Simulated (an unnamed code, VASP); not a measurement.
# Mo (114): VASP beside the unnamed code

Wanted: the spread between two codes on one cell, functional and k mesh. The cell is taken from a series of runs on this material, whose earlier steps may have relaxed, scaled, displaced or heated it; both programs get it as it stands.

Program: the unnamed code. Level of theory: plane waves, with VASP 6.6.1 beside it; PBE and LDA. Results are calculated unless marked as measured.

## (1) The structure

The cell holds 16 atoms: 16 Mo. Cell: a = 4.455 Å, b = 5.224 Å, c = 27.137 Å, α = 90.0°, β = 90.0°, γ = 115.2°. Vacuum lies along c.

Structure file:

```xyz
16
Lattice="4.4548 0.0000 0.0000 -2.2274 4.7250 0.0000 0.0000 0.0000 27.1369" Properties=species:S:1:pos:R:3
Mo    2.2274    2.6250    8.0000
Mo    0.0000    0.5250    8.7425
Mo    0.0000    3.1500    9.4849
Mo    2.2274    1.0500   10.2274
Mo    2.2274    3.6750   10.9698
Mo    0.0000    1.5750   11.7123
Mo    0.0000    4.2000   12.4548
Mo    2.2274    2.1000   13.1972
Mo    2.2274    4.7250   13.9397
Mo    0.0000    2.6250   14.6822
Mo    2.2274    0.5250   15.4246
Mo    2.2274    3.1500   16.1671
Mo    0.0000    1.0500   16.9095
Mo    0.0000    3.6750   17.6520
Mo    2.2274    1.5750   18.3945
Mo    2.2274    4.2000   19.1369
```

## (2) VASP: single point, PBE

With cell and atoms fixed, the geometry can't cause a difference; cores, projectors, grids and the points listed under the comparison can.

Lines of VASP's logs that name or quote its potential files are left out.

Input file INCAR:

```
SYSTEM = Mo
PREC = Accurate
ENCUT = 400
EDIFF = 1E-06
NELM = 120
ISMEAR = 1
SIGMA = 0.1
LREAL = .FALSE.
ALGO = Normal
GGA = PE
NBANDS = 138
LASPH = .TRUE.
LORBIT = 11
LWAVE = .FALSE.
LCHARG = .FALSE.
ISIF = 2
LDIPOL = .TRUE.
IDIPOL = 3
DIPOL = 0.5 0.5 0.5
LVHAR = .TRUE.
GGA_COMPAT = .FALSE.
NELMDL = -8
KPAR = 4
```

Input file POSCAR:

```
Mo
1.0
    4.4547727215      0.0000000000      0.0000000000
   -2.2273863607      4.7250000000      0.0000000000
    0.0000000000      0.0000000000     27.1369318037
Mo
16
Direct
    0.7777777778      0.5555555555      0.2948011978
    0.0555555555      0.1111111111      0.3221610381
    0.3333333333      0.6666666666      0.3495208784
    0.6111111111      0.2222222222      0.3768807187
    0.8888888889      0.7777777777      0.4042405590
    0.1666666666      0.3333333333      0.4316003993
    0.4444444444      0.8888888888      0.4589602396
    0.7222222222      0.4444444444      0.4863200799
    1.0000000000      1.0000000000      0.5136799201
    0.2777777778      0.5555555555      0.5410397604
    0.5555555556      0.1111111111      0.5683996007
    0.8333333333      0.6666666666      0.5957594410
    0.1111111111      0.2222222222      0.6231192813
    0.3888888889      0.7777777777      0.6504791216
    0.6666666666      0.3333333333      0.6778389619
    0.9444444444      0.8888888888      0.7051988022
```

Input file KPOINTS:

```
Automatic mesh
0
Gamma
10 10 1
0 0 0
```

Potentials, in the order of the species: Mo_sv (PBE family, release 64).

Started as:

```
$ mpirun -np 4 vasp_std
```

Numbers of over 12 decimals in the logs are rounded to 6 here.

Log:

```text
[banner, memory and clock lines left out]
running    4 mpi-ranks, on    1 nodes
 distrk:  each k-point on    1 cores,    4 groups
 distr:  one band on    1 cores,    1 groups

 POSCAR found type information on POSCAR Mo
 POSCAR found :  1 types and      16 ions
 LDA part: xc-table for (Slater+PW92), standard interpolation
 POSCAR, INCAR and KPOINTS ok, starting setup
 FFT: planning ... GRIDC
 FFT: planning ... GRID_SOFT
 FFT: planning ... GRID
 WAVECAR not read
 entering main loop
       N       E                     dE             d eps       ncg     rms          rms(c)
DAV:   1     0.222690955013E+04    0.22269E+04   -0.13062E+05 10804   0.126E+03
DAV:   2    -0.903221852250E+02   -0.23172E+04   -0.22426E+04  9504   0.435E+02
DAV:   3    -0.177937537905E+03   -0.87615E+02   -0.83881E+02 11712   0.720E+01
DAV:   4    -0.181143921358E+03   -0.32064E+01   -0.31231E+01 11104   0.103E+01
DAV:   5    -0.181279987242E+03   -0.13607E+00   -0.13459E+00 11656   0.172E+00
DAV:   6    -0.181285113152E+03   -0.51259E-02   -0.50964E-02 11224   0.315E-01
DAV:   7    -0.181285435726E+03   -0.32257E-03   -0.32162E-03 10200   0.644E-02
DAV:   8    -0.181285453605E+03   -0.17880E-04   -0.17840E-04  9776   0.139E-02    0.526E+01
DAV:   9    -0.212209583308E+03   -0.30924E+02   -0.16304E+02 11804   0.399E+01    0.470E+01
DAV:  10    -0.214817212687E+03   -0.26076E+01   -0.42972E+02 12282   0.525E+01    0.454E+01
DAV:  11    -0.184981869687E+03    0.29835E+02   -0.26878E+02 11674   0.360E+01    0.283E+01
DAV:  12    -0.166721152904E+03    0.18261E+02   -0.84364E+01 11406   0.209E+01    0.128E+01
DAV:  13    -0.166947837743E+03   -0.22668E+00   -0.10518E+01 11272   0.791E+00    0.112E+01
DAV:  14    -0.166779811359E+03    0.16803E+00   -0.11981E+00 11432   0.439E+00    0.101E+01
[...]
DAV:  28    -0.166089628998E+03   -0.34208E-04   -0.53968E-06  7808   0.802E-03    0.520E-03
DAV:  29    -0.166089677187E+03   -0.48188E-04   -0.34236E-06  7016   0.324E-03    0.365E-03
DAV:  30    -0.166089726209E+03   -0.49022E-04   -0.61164E-06  7312   0.349E-03    0.384E-03
DAV:  31    -0.166089761129E+03   -0.34920E-04   -0.21172E-06  6920   0.339E-03    0.300E-03
DAV:  32    -0.166089786342E+03   -0.25213E-04   -0.84971E-07  6392   0.144E-03    0.252E-03
DAV:  33    -0.166089793731E+03   -0.73889E-05   -0.45162E-07  6248   0.178E-03    0.999E-04
DAV:  34    -0.166089797333E+03   -0.36021E-05   -0.22480E-07  6040   0.634E-04    0.499E-04
DAV:  35    -0.166089798139E+03   -0.80655E-06   -0.64053E-08  5456   0.485E-04
   1 F= -.16608980E+03 E0= -.16608961E+03  d E =-.575564E-03
```

From OUTCAR (step 2):

```text
ion  position               nearest neighbor table
   1  0.778  0.556  0.295-   3 2.73   2 2.73   4 2.73   3 2.73   2 3.15   2 3.15   5 3.15
   2  0.056  0.111  0.322-   3 2.73   4 2.73   1 2.73   4 2.73   5 2.73   1 3.15   3 3.15   1 3.15
                             3 3.15   6 3.15
   3  0.333  0.667  0.350-   2 2.73   5 2.73   1 2.73   4 2.73   6 2.73   1 2.73   5 2.73   4 3.15
                             4 3.15   2 3.15   2 3.15   7 3.15
   4  0.611  0.222  0.377-   5 2.73   2 2.73   6 2.73   3 2.73   1 2.73   6 2.73   2 2.73   7 2.73
                             3 3.15   3 3.15   5 3.15   5 3.15   8 3.15
   5  0.889  0.778  0.404-   4 2.73   3 2.73   7 2.73   6 2.73   8 2.73   7 2.73   3 2.73   2 2.73
                             9 3.15   6 3.15   4 3.15   6 3.15   4 3.15   1 3.15
   6  0.167  0.333  0.432-   9 2.73   7 2.73   8 2.73   4 2.73   5 2.73   3 2.73   4 2.73   8 2.73
                            10 3.15   5 3.15   7 3.15   5 3.15   7 3.15   2 3.15
   7  0.444  0.889  0.459-  10 2.73   9 2.73   9 2.73   6 2.73   5 2.73   8 2.73   5 2.73   4 2.73
                            11 3.15   8 3.15   8 3.15   6 3.15   6 3.15   3 3.15
   8  0.722  0.444  0.486-  11 2.73  10 2.73  10 2.73   9 2.73   6 2.73   7 2.73   5 2.73   6 2.73
                            12 3.15   9 3.15   9 3.15   7 3.15   7 3.15   4 3.15
   9  0.000  0.000  0.514-   6 2.73   7 2.73   7 2.73   8 2.73  10 2.73  11 2.73  11 2.73  12 2.73
                             5 3.15   8 3.15   8 3.15  10 3.15  10 3.15  13 3.15
  10  0.278  0.556  0.541-   7 2.73   8 2.73   8 2.73   9 2.73  12 2.73  11 2.73  13 2.73  12 2.73
                             6 3.15  11 3.15  11 3.15   9 3.15   9 3.15  14 3.15
  11  0.556  0.111  0.568-   8 2.73  12 2.73   9 2.73  13 2.73  10 2.73  13 2.73   9 2.73  14 2.73
                             7 3.15  10 3.15  10 3.15  12 3.15  12 3.15  15 3.15
  12  0.833  0.667  0.596-  11 2.73  14 2.73  10 2.73  13 2.73  15 2.73  10 2.73  14 2.73   9 2.73
                             8 3.15  13 3.15  13 3.15  11 3.15  11 3.15  16 3.15
  13  0.111  0.222  0.623-  14 2.73  11 2.73  15 2.73  12 2.73  10 2.73  15 2.73  11 2.73  16 2.73
                            12 3.15  12 3.15  14 3.15  14 3.15   9 3.15
  14  0.389  0.778  0.650-  13 2.73  12 2.73  16 2.73  15 2.73  16 2.73  12 2.73  11 2.73  15 3.15
                            13 3.15  15 3.15  13 3.15  10 3.15
  15  0.667  0.333  0.678-  16 2.73  13 2.73  14 2.73  12 2.73  13 2.73  14 3.15  16 3.15  14 3.15
                            16 3.15  11 3.15
  16  0.944  0.889  0.705-  15 2.73  14 2.73  14 2.73  13 2.73  15 3.15  15 3.15  12 3.15

  LATTYP: Found a base centered orthorhombic cell.
 ALAT       =     4.4547727215
 B/A-ratio  =     2.1213203435
 C/A-ratio  =     6.0916534917

 Subroutine GETGRP returns: Found  4 space group operations
 (whereof  2 operations were pure point group operations)

The static configuration has the point symmetry C_1h.
 The point group associated with its full space group is C_2h.

 Found     31 irreducible k-points:

   k-points           NKPTS =     31   k-points in BZ     NKDIM =     31   number of bands    NBANDS=    138

   dimension x,y,z NGX =    30 NGY =   36 NGZ =  180
   dimension x,y,z NGXF=    60 NGYF=   72 NGZF=  360

   ENCUT  =  400.0 eV  29.40 Ry    5.42 a.u.   7.26  8.52 44.25*2*pi/ulx,y,z

   NELECT =     224.0000    total number of electrons

 k-points in reciprocal lattice and weights: Automatic mesh
   0.00000000  0.00000000  0.00000000       0.010
   0.10000000  0.00000000  0.00000000       0.040
   0.20000000  0.00000000  0.00000000       0.040
   0.30000000 -0.00000000  0.00000000       0.040
   0.40000000  0.00000000  0.00000000       0.040
   0.50000000 -0.00000000  0.00000000       0.020
   0.00000000  0.10000000  0.00000000       0.020
   0.10000000  0.10000000  0.00000000       0.040
   0.20000000  0.10000000  0.00000000       0.040
[...]
0.20000000  0.40000000  0.00000000       0.020
   0.00000000  0.50000000  0.00000000       0.010

 dipolmoment           0.000000      0.000000      0.000000 electrons x Angstroem

 average (electrostatic) potential at core
       1 -78.1801       2 -78.2055       3 -78.3242       4 -78.3228       5 -78.3732
       6 -78.3472       7 -78.3236       8 -78.3245       9 -78.3245      10 -78.3236
      11 -78.3472      12 -78.3732      13 -78.3228      14 -78.3242      15 -78.2054
      16 -78.1801

 E-fermi :   3.4392

 k-point     1 :       0.0000    0.0000    0.0000
  band No.  band energies     occupation
    ...
    110       2.5368      2.00000
    111       2.6942      2.00000
    112       2.9222      2.00000
    113       3.1449      2.00026
    114       3.4634      0.60299
    115       3.4759      0.42311
    116       3.5613     -0.07091
    117       3.6901     -0.00222
    118       3.9135     -0.00000
    119       4.0007     -0.00000
    ...

 k-point     2 :       0.1000    0.0000    0.0000
  band No.  band energies     occupation
    ...
    110       2.6940      2.00000
    111       2.8556      2.00000
    112       2.9819      2.00000
    113       3.1999      2.00368
    114       3.4087      1.49093
    115       3.5180      0.02638
    116       3.5473     -0.06326
    117       3.7407     -0.00017
    118       3.8704     -0.00000
    119       4.0169     -0.00000
    ...

 k-point     3 :       0.2000    0.0000    0.0000
  band No.  band energies     occupation
    ...
    110       2.7923      2.00000
    111       3.0268      2.00000
    112       3.1768      2.00131
    113       3.2827      2.04938
    114       3.3326      2.06135
    115       3.6538     -0.00971
    116       3.7022     -0.00127
    117       3.8275     -0.00000
    118       4.0249     -0.00000
    119       4.1913     -0.00000
    ...

  Total      -11.9443130    -13.7368472    -10.0817487     -0.0000000     -0.1002125     -0.0000000
  in kB      -33.5029963    -38.5309346    -28.2786285     -0.0000000     -0.2810894     -0.0000000
  external PRESSURE =     -33.4375198 kB  Pullay stress =       0.0000000 kB

  energy-cutoff  :      400.00
  volume of cell :      571.20
      direct lattice vectors                 reciprocal lattice vectors
     4.454772722  0.000000000  0.000000000     0.224478343  0.105820106  0.000000000
    -2.227386361  4.725000000  0.000000000     0.000000000  0.211640212  0.000000000
     0.000000000  0.000000000 27.136931804     0.000000000  0.000000000  0.036850150

 POSITION                                       TOTAL-FORCE (eV/Angst)
 -----------------------------------------------------------------------------------
      2.22739      2.62500      8.00000         0.000000      0.343724      2.259619
     -0.00000      0.52500      8.74246        -0.000000     -0.423024      0.437713
      0.00000      3.15000      9.48492        -0.000000     -0.137259     -1.137950
      2.22739      1.05000     10.22739        -0.000000     -0.017202     -1.442637
      2.22739      3.67500     10.96985         0.000000      0.315630     -0.383098
     -0.00000      1.57500     11.71231         0.000000      0.031089     -0.065123
      0.00000      4.20000     12.45477        -0.000000     -0.063536      0.147922
      2.22739      2.10000     13.19723        -0.000000     -0.033981     -0.164982
      0.00000      0.00000     13.93970         0.000000      0.033981      0.164982
      0.00000      2.62500     14.68216         0.000000      0.063536     -0.147922
      2.22739      0.52500     15.42462        -0.000000     -0.031089      0.065123
      2.22739      3.15000     16.16708        -0.000000     -0.315630      0.383098
      0.00000      1.05000     16.90955         0.000000      0.017202      1.442637
      0.00000      3.67500     17.65201         0.000000      0.137259      1.137950
      2.22739      1.57500     18.39447         0.000000      0.423024     -0.437713
      2.22739      4.20000     19.13693        -0.000000     -0.343724     -2.259619
 -----------------------------------------------------------------------------------
    total drift:                               -0.000007     -0.000020      0.000050

  FREE ENERGIE OF THE ION-ELECTRON SYSTEM (eV)
  ---------------------------------------------------
  free  energy   TOTEN  =      -166.0897981392 eV

  energy  without entropy=     -166.0892225754  energy(sigma->0) =     -166.08960628

 vacuum level on the upper side and lower side of the slab         7.185         7.185

 total charge
# of ion       s       p       d       tot
------------------------------------------
    1        2.352   6.045   3.930  12.327
    2        2.351   6.115   3.863  12.329
    3        2.376   6.172   3.866  12.414
    4        2.386   6.201   3.893  12.480
    5        2.379   6.201   3.908  12.488
    6        2.380   6.207   3.910  12.497
    7        2.380   6.208   3.911  12.499
    8        2.380   6.209   3.909  12.498
    9        2.380   6.209   3.909  12.498
   10        2.380   6.208   3.911  12.499
   11        2.380   6.207   3.910  12.497
   12        2.379   6.201   3.908  12.488
   13        2.386   6.201   3.893  12.480
   14        2.376   6.172   3.866  12.414
   15        2.351   6.115   3.863  12.329
   16        2.352   6.045   3.930  12.327
--------------------------------------------------
tot         37.967  98.719  62.380 199.065

[... 3 further parts left out ...]
```

(Continued in part 2 of 2.)

[Lines on the potential files, build, host, timing and source positions are cut from VASP's logs without a mark.]

[Logs are printed without paths, hosts, clocks, repeated set-up lines and the standing remarks that a program may print on its own settings, such as how far it seeks lower states.]

[Hosts, paths, dates, database ids (printed as entryN), source tags and the programs' standing remarks are cut or masked in the printed files.]

[VASP runs that did not converge can be left out without a line of their own.]
